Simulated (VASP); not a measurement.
# YP (Pm-3m) in VASP: settings compared

The runs below take YP through single point, with PBE, r2SCAN.

Program: VASP 6.6.1. These are calculated values, not measurements. Logs are shortened: lines on timing, memory, paths and dates and some standing lists are left out, and cuts for length are marked.

### Step 1. The cell of the first run

It takes space group Pm-3m (No. 221, cubic). Conventional cell: a = 3.476 Å, b = 3.476 Å, c = 3.476 Å, α = 90.00°, β = 90.00°, γ = 90.00°. Within 4.0 Å of Y (site symmetry m-3m) lie 8 P at 3.01 Å and 6 Y at 3.48 Å. Within 4.0 Å of P (site symmetry m-3m) lie 8 Y at 3.01 Å and 6 P at 3.48 Å.

### Step 2. Single point, PBE

Input file INCAR:

```
PREC = Accurate ; ENCUT = 500
EDIFF = 1E-6 ; ISMEAR = -1
SIGMA = 0.02 ; LREAL = False
LASPH = True ; NELM = 120
ALGO = Normal ; ISIF = 2
LWAVE = False ; LCHARG = True
GGA = PE ; LELF = True
LVHAR = True ; NBANDS = 15
GGA_COMPAT = False
```

Input file KPOINTS:

```
Automatic mesh
0
Gamma
  8 8 8
```

Input file POSCAR:

```
YP
1.0
    3.4760618989      0.0000000000      0.0000000000
    0.0000000000      3.4760618989      0.0000000000
    0.0000000000      0.0000000000      3.4760618989
Y P
1 1
Direct
    0.0000000000      0.0000000000      0.0000000000
    0.5000000000      0.5000000000      0.5000000000
```

Potentials or basis: VASP PAW PBE potentials, release 64 (Y_sv, P).

Run with:

```
$ cat potpaw_PBE.64/Y_sv/POTCAR potpaw_PBE.64/P/POTCAR > POTCAR
$ mpirun -np 1 vasp_std > vasp.out
```

OUTCAR:

```text
PREC = Accurate
   ENCUT = 500
   EDIFF = 1E-6
   ISMEAR = -1
   LREAL = False
   LASPH = True
   NELM = 120
   ISIF = 2
   GGA = PE

 ion  position               nearest neighbor table
   1  0.000  0.000  0.000-   2 3.01   2 3.01   2 3.01   2 3.01   2 3.01   2 3.01   2 3.01   2 3.01

   2  0.500  0.500  0.500-   1 3.01   1 3.01   1 3.01   1 3.01   1 3.01   1 3.01   1 3.01   1 3.01

  LATTYP: Found a simple cubic cell.
 ALAT       =     3.4760618989

  Lattice vectors:

 A1 = (   3.4760618989,   0.0000000000,   0.0000000000)
 A2 = (   0.0000000000,   3.4760618989,   0.0000000000)
 A3 = (   0.0000000000,   0.0000000000,   3.4760618989)

Analysis of symmetry for initial positions (statically):
=====================================================================
 Subroutine PRICEL returns:
 Original cell was already a primitive cell.

 Routine SETGRP: Setting up the symmetry group for a
 simple cubic supercell.

 Subroutine GETGRP returns: Found 48 space group operations
 (whereof 48 operations were pure point group operations)
 out of a pool of 48 trial point group operations.

The static configuration has the point symmetry O_h .

Analysis of symmetry for dynamics (positions and initial velocities):
=====================================================================
 Subroutine PRICEL returns:
 Original cell was already a primitive cell.

 Routine SETGRP: Setting up the symmetry group for a
 simple cubic supercell.

 Subroutine GETGRP returns: Found 48 space group operations
 (whereof 48 operations were pure point group operations)
 out of a pool of 48 trial point group operations.

The dynamic configuration has the point symmetry O_h .

 Subroutine INISYM returns: Found 48 space group operations
 (whereof 48 operations are pure point group operations),
 and found     1 'primitive' translations

----------------------------------------------------------------------------------------

                                     Primitive cell

  volume of cell :      42.0013

  direct lattice vectors                    reciprocal lattice vectors
     3.476061899  0.000000000  0.000000000     0.287681874  0.000000000  0.000000000
     0.000000000  3.476061899  0.000000000     0.000000000  0.287681874  0.000000000
     0.000000000  0.000000000  3.476061899     0.000000000  0.000000000  0.287681874

  length of vectors
     3.476061899  3.476061899  3.476061899     0.287681874  0.287681874  0.287681874

[... 84 lines left out ...]
   IBRION =     -1    ionic relax: 0-MD 1-quasi-New 2-CG
   NFREE  =      0    steps in history (QN), initial steepest desc. (CG)
   ISIF   =      2    stress and relaxation
   ISYM   =      2    0-nonsym 1-usesym 2-fastsym
   POTIM  = 0.5000    time-step for ionic-motion
   TEBEG  =    0.0;   TEEND  =   0.0 temperature during run
   PSTRESS=    0.0 pullay stress
   NELECT =      16.0000    total number of electrons
   NUPDOWN=      -1.0000    fix difference up-down
   EMIN   =  10.00;   EMAX   =-10.00  energy-range for DOS
   EFERMI =   0.00;   METHOD = LEGACY
   ISMEAR =    -1;   SIGMA  =   0.02  broadening in eV -4-tet -1-fermi 0-gaus
   EFERMI_NEDOS =   21; number of points for ismear=-14 and -15
   IALGO  =     38    algorithm
   IMIX   =      4    mixing-type and parameters
     AMIX     =   0.40;   BMIX     =  1.00
     AMIX_MAG =   1.60;   BMIX_MAG =  1.00
  volume/ion in A,a.u.               =      21.00       141.72
  Fermi-wavevector in a.u.,A,eV,Ry     =   1.186754  2.242640 19.162238  1.408385
  Thomas-Fermi vector in A             =   2.322920
   LORBIT       =      0    0 simple, 1 ext, 2 COOP (PROOUT), +10 PAW based schemes
   GGA     = PE    functional components
   LHFCALC =     F    Hartree Fock is set to
   AEXX    =    0.0000 exact exchange contribution
   IVDW    =     0    specifies the selected vdW correction
   LEPSILON=     F    determine dielectric tensor
   LRPA    =     F    only Hartree local field effects (RPA)
 non-spin polarized calculation
  energy-cutoff  :      500.00
  volume of cell :       42.00
 maximum number of plane-waves:      1080
 NGX is ok and might be reduce to    28
   NGX = 13   NGY = 13   NGZ = 13

 number of electron      16.0000000 magnetization

 Free energy of the ion-electron system (eV)
  ---------------------------------------------------
  ext. energy  EPLUGINS =         0.00000000
  ---------------------------------------------------
  free energy    TOTEN  =       -14.00455895 eV

  energy without entropy =      -14.00337997  energy(sigma->0) =      -14.00396946

 E-fermi :   5.7268     XC(G=0): -10.5517

 val. band max:        5.6280679452   @ k =   0.5000   0.3750   0.0000
 cond. band min:       5.7324408325   @ k =   0.1250   0.0000   0.0000
 fundamental gap:      0.1043728873
 Fermi energy:         5.7268024665

 k-point     1 :       0.0000    0.0000    0.0000
  band No.  band energies     occupation
      1     -37.1089      2.00000
      2     -16.9209      2.00000
      3     -16.9209      2.00000
      4     -16.9209      2.00000
      5      -5.4507      2.00000
      6       4.9046      2.00000
      7       4.9046      2.00000
      8       5.9331      0.00007
      9       5.9331      0.00007
     10       5.9331      0.00007
     11       9.7194      0.00000
     12       9.7194      0.00000
     13       9.7194      0.00000
     14       9.8594      0.00000
[... 401 lines left out ...]
      2     -17.2924      2.00000
      3     -17.2219      2.00000
      4     -16.9021      2.00000
      5      -3.5916      2.00000
      6       2.1461      2.00000
      7       2.7097      2.00000
      8       5.3926      2.00000
      9       5.9202      0.00013
     10       8.0410      0.00000
     11       8.1395      0.00000
     12      10.5621      0.00000
     13      11.1672      0.00000
     14      12.6221      0.00000
     15      14.8536      0.00000

 [... further k-points ...]
[... 5 lines left out ...]
  --------------------------------------------------------------------------------------
  -------------------------------------------------------------------------------------
  Total       -0.0422043     -0.0422043     -0.0422043     -0.0000000     -0.0000000      0.0000000
  in kB       -1.6099201     -1.6099201     -1.6099201     -0.0000000     -0.0000000      0.0000000
  external PRESSURE =      -1.6099201 kB  Pullay stress =       0.0000000 kB

 VOLUME and BASIS-vectors are now :
 -----------------------------------------------------------------------------
  energy-cutoff  :      500.00
  volume of cell :       42.00
      direct lattice vectors                 reciprocal lattice vectors
     3.476061899  0.000000000  0.000000000     0.287681874  0.000000000  0.000000000
     0.000000000  3.476061899  0.000000000     0.000000000  0.287681874  0.000000000
     0.000000000  0.000000000  3.476061899     0.000000000  0.000000000  0.287681874

 POSITION                                       TOTAL-FORCE (eV/Angst)
 -----------------------------------------------------------------------------------
      0.00000      0.00000      0.00000         0.000000      0.000000      0.000000
      1.73803      1.73803      1.73803         0.000000      0.000000      0.000000
 -----------------------------------------------------------------------------------
    total drift:                               -0.000000      0.000000      0.000000

  FREE ENERGIE OF THE ION-ELECTRON SYSTEM (eV)
  ---------------------------------------------------
  free  energy   TOTEN  =       -14.0045589501 eV

  energy  without entropy=      -14.0033799650  energy(sigma->0) =      -14.00396946
```

Wall time 12 s (1 thread of Intel Xeon 6975P-C (Granite Rapids), shared host); peak memory 0.17 GiB.

Results:

```
Free energy            : -14.0046 eV
Pressure               : -0.2 GPa
Band gap on the k mesh : zero (bands 8 and 9 overlap by 0.57 eV)
```

Caveat: the structure was generated, so it needn't be the stable form of YP.

(Part 1 of 2 ends here.)

The gap in the log of VASP goes by the Fermi energy; the results here count the filled bands.